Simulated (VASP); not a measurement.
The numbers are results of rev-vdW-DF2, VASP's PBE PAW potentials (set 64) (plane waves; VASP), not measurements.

VASP ran on this input.

File POSCAR:
```
Sn
1
    0.0000000000     3.3027917491     3.3027917491
    3.3027917491     0.0000000000     3.3027917491
    3.3027917491     3.3027917491     0.0000000000
Sn
2
Direct
  0.0000000000   0.0000000000   0.0000000000
  0.2500000000   0.2500000000   0.2500000000
```

**INCAR**
```
AGGAC = 0.0
ALGO = Normal
EDIFF = 1E-7
ENCUT = 520
GGA = MK
ICHARG = 11
ISMEAR = 0
LASPH = .TRUE.
LCHARG = .FALSE.
LMAXMIX = 4
LORBIT = 11
LREAL = .FALSE.
LUSE_VDW = .TRUE.
LWAVE = .FALSE.
NELM = 100
PARAM1 = 0.1234568
PARAM2 = 0.7114
PREC = Accurate
SIGMA = 0.05
SYSTEM = Sn
ZAB_VDW = -1.8867
```

KPOINTS:
```
k-points along high-symmetry lines
15
Line-mode
Reciprocal
  0.000000   0.000000   0.000000 ! GAMMA
  0.500000   0.000000   0.500000 ! X

  0.500000   0.000000   0.500000 ! X
  0.625000   0.250000   0.625000 ! U

  0.375000   0.375000   0.750000 ! K
  0.000000   0.000000   0.000000 ! GAMMA

  0.000000   0.000000   0.000000 ! GAMMA
  0.500000   0.500000   0.500000 ! L

  0.500000   0.500000   0.500000 ! L
  0.500000   0.250000   0.750000 ! W

  0.500000   0.250000   0.750000 ! W
  0.500000   0.000000   0.500000 ! X
```

POTCAR, in this order: Sn_d (PBE.64 set). Program: vasp_std. Read from the step before: CHGCAR.

Output

OSZICAR:
```
       N       E                     dE             d eps       ncg     rms          rms(c)
DAV:   1     0.212421586995E+03    0.21242E+03   -0.14991E+04  3244   0.217E+03
DAV:   2     0.192381041698E+02   -0.19318E+03   -0.19117E+03  3256   0.435E+02
DAV:   3     0.355184576679E-01   -0.19203E+02   -0.18911E+02  3742   0.145E+02
DAV:   4    -0.611961688643E+00   -0.64748E+00   -0.63958E+00  3528   0.283E+01
DAV:   5    -0.638894663269E+00   -0.26933E-01   -0.26925E-01  4378   0.542E+00
DAV:   6    -0.639672015139E+00   -0.77735E-03   -0.77734E-03  3888   0.753E-01
DAV:   7    -0.639713112409E+00   -0.41097E-04   -0.41098E-04  4562   0.148E-01
DAV:   8    -0.639714026039E+00   -0.91363E-06   -0.91311E-06  3956   0.200E-02
DAV:   9    -0.639714050679E+00   -0.24640E-07   -0.25231E-07  2380   0.328E-03
   1 F= -.63971405E+00 E0= -.63795145E+00  d E =-.352520E-02
```

File OUTCAR:
```
 val. band max:        5.0240465681   @ k =   0.0536   0.0536   0.1071

 cond. band min:       5.0552273310   @ k =   0.0357   0.0357   0.0357



 k-point     1 :       0.0000    0.0000    0.0000
  band No.  band energies     occupation
      1     -16.5781      2.00000
      2     -16.5781      2.00000
      3     -16.5781      2.00000
      4     -16.5241      2.00000
      5     -16.5241      2.00000
      6     -16.2570      2.00000
      7     -16.2570      2.00000
      8     -16.2570      2.00000
      9     -16.2519      2.00000
     10     -16.2519      2.00000
     11      -5.3058      2.00000
     12       3.8576      2.00000
     13       5.0813      0.23304
     14       5.0813      0.23304
     15       5.0813      0.23302
     16       7.1194      0.00000
     17       7.1194      0.00000
     18       7.1194      0.00000

 k-point     2 :       0.0357    0.0000    0.0357
  band No.  band energies     occupation
      1     -16.5790      2.00000
      2     -16.5788      2.00000
      3     -16.5788      2.00000
      4     -16.5232      2.00000
      5     -16.5215      2.00000
      6     -16.2665      2.00000
      7     -16.2561      2.00000
      8     -16.2561      2.00000
      9     -16.2527      2.00000
     10     -16.2444      2.00000
     11      -5.2902      2.00000
     12       3.6587      2.00000
     13       5.0038      1.68197
     14       5.0038      1.68195
     15       5.2739      0.00000
     16       7.0655      0.00000
     17       7.2164      0.00000
     18       7.2164      0.00000

 k-point     3 :       0.0714    0.0000    0.0714
  band No.  band energies     occupation
      1     -16.5811      2.00000
      2     -16.5808      2.00000
      3     -16.5808      2.00000
      4     -16.5206      2.00000
      5     -16.5144      2.00000
      6     -16.2800      2.00000
      7     -16.2552      2.00000
      8     -16.2534      2.00000
      9     -16.2534      2.00000
     10     -16.2369      2.00000
...
```

The "val. band max" and "cond. band min" lines don't show a real gap: bands 13 to 15 meet at Γ at 5.0813 eV, partly filled, so grey tin has no gap here. The density is held fixed in this step, so its total energy and stress have no physical meaning. Unless said otherwise, spin-orbit coupling is left out, though it shifts the bands of the heavy elements here.

The compound is Sn in the diamond structure, grey tin, stable below 13 °C. It was relaxed first, which changed the volume by +5 %.
